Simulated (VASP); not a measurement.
VASP runs on BeSe (zinc blende) share one base input (PBE GGA, plane waves, VASP's PBE PAW potentials (set 64)) and change the settings named in each case.

KPOINTS:
```
K-points
0
G
 8 8 8
0 0 0
```

**POSCAR**
```
BeSe
3.6345290
  0.0000000000   0.7071067530   0.7071067530
  0.7071067530   0.0000000000   0.7071067530
  0.7071067530   0.7071067530   0.0000000000
Be Se
1 1
direct
  0.0000000000   0.0000000000   0.0000000000
  0.2500000000   0.2500000000   0.2500000000
```

**INCAR**
```
# general
SYSTEM  = BeSe
PREC    = Accurate
ENCUT   = 400
LREAL   = F
LASPH   = T

# electronic loop
EDIFF   = 1E-6   # SCF stop (eV)
NELM    = 100
ALGO    = Normal   # blocked Davidson
LMAXMIX = 4   # l cut-off of mixed one-centre charges

# smearing
ISMEAR  = 0   # Gaussian
SIGMA   = 0.05   # width (eV)

# functional
GGA     = PE

# ions
ISIF    = 2   # forces and stress, cell fixed

# output
LWAVE   = F
LCHARG  = F
```

POTCAR, in this order: Be Se (PBE.64 set). Program: vasp_std.

```
change            E (eV/atom)  P (GPa)  plane waves
----------------  -----------  -------  -----------
base run              -4.4267     1.89          636
PREC = Low            -4.4268     1.92          636
PREC = Normal         -4.4267     1.90          636
PREC = Single         -4.4267     1.90          636
ADDGRID = .TRUE.      -4.4267     1.89          636
LASPH = .FALSE.       -4.4258     1.91          636
LREAL = Auto              ___      ___          ___
```

Task: What belongs in the gaps?

Result: 
- LREAL = Auto, E (eV/atom): -4.4270
- LREAL = Auto, P (GPa): 1.99
- LREAL = Auto, plane waves: 636

The compound is BeSe in the zinc blende structure. The cell was not relaxed at this level.
